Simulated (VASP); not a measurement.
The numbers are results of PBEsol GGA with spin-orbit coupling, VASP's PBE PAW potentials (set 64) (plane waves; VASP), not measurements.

Input for VASP

INCAR:
```
SYSTEM=ZrW2
ENCUT=400   # plane-wave cut-off (eV)
LWAVE=F
LREAL=F   # projection in real space or not
LSORBIT=T
ALGO=Normal
EDIFF=1E-6
GGA=PS
GGA_COMPAT=F
NELM=100   # most electronic steps
LCHARG=F
SIGMA=0.05   # width (eV)
LASPH=T
MAGMOM=0 0 0 0 0 0 0 0 0 0 0 0 0 0 0 0 0 0
ISMEAR=0   # Gaussian
PREC=Accurate
LMAXMIX=6
```

**POSCAR**
```
ZrW2
1
    0.0000000000     3.7905470224     3.7905470224
    3.7905470224     0.0000000000     3.7905470224
    3.7905470224     3.7905470224     0.0000000000
Zr W
2 4
Direct
  0.7500000000   0.7500000000   0.7500000000
  0.5000000000   0.5000000000   0.5000000000
  0.1250000000   0.6250000000   0.1250000000
  0.1250000000   0.1250000000   0.1250000000
  0.6250000000   0.1250000000   0.1250000000
  0.1250000000   0.1250000000   0.6250000000
```

File KPOINTS_OPT:
```
k-points along high-symmetry lines
8
Line-mode
Reciprocal
  0.000000   0.000000   0.000000 ! GAMMA
  0.500000   0.000000   0.500000 ! X

  0.500000   0.000000   0.500000 ! X
  0.625000   0.250000   0.625000 ! U

  0.375000   0.375000   0.750000 ! K
  0.000000   0.000000   0.000000 ! GAMMA

  0.000000   0.000000   0.000000 ! GAMMA
  0.500000   0.500000   0.500000 ! L

  0.500000   0.500000   0.500000 ! L
  0.500000   0.250000   0.750000 ! W

  0.500000   0.250000   0.750000 ! W
  0.500000   0.000000   0.500000 ! X
```

### KPOINTS
```
Automatic
0
G
6 6 6
0 0 0
```

POTCAR, in this order: Zr_sv W_sv (PBE.64 set). Program: vasp_ncl.

Question: Predict the energy per atom (σ→0), band gap (over mesh and band path).

Answer: 
energy per atom (σ→0): -12.932 eV/atom
band gap (over mesh and band path): none (metal, semimetal or under 0.01 eV)

OSZICAR:
```
...
DAV:  11    -0.775938718962E+02    0.18042E-03   -0.22606E-03  3880   0.192E-01    0.867E-02
DAV:  12    -0.775938482738E+02    0.23622E-04   -0.12150E-04  4040   0.566E-02    0.323E-02
DAV:  13    -0.775938444113E+02    0.38625E-05   -0.34791E-05  3768   0.182E-02    0.526E-03
DAV:  14    -0.775938442512E+02    0.16008E-06   -0.11176E-06  2648   0.464E-03
   1 F= -.77593844E+02 E0= -.77589313E+02  d E =-.906197E-02  mag=    -0.0000     0.0000    -0.0000
       N       E                     dE             ncg
       N       E                     dE             ncg
       N       E                     dE             ncg
```

The structure comes from a computed database's ZrW2 entry (Fd-3m); how it stands against other phases isn't given here. It was relaxed first.
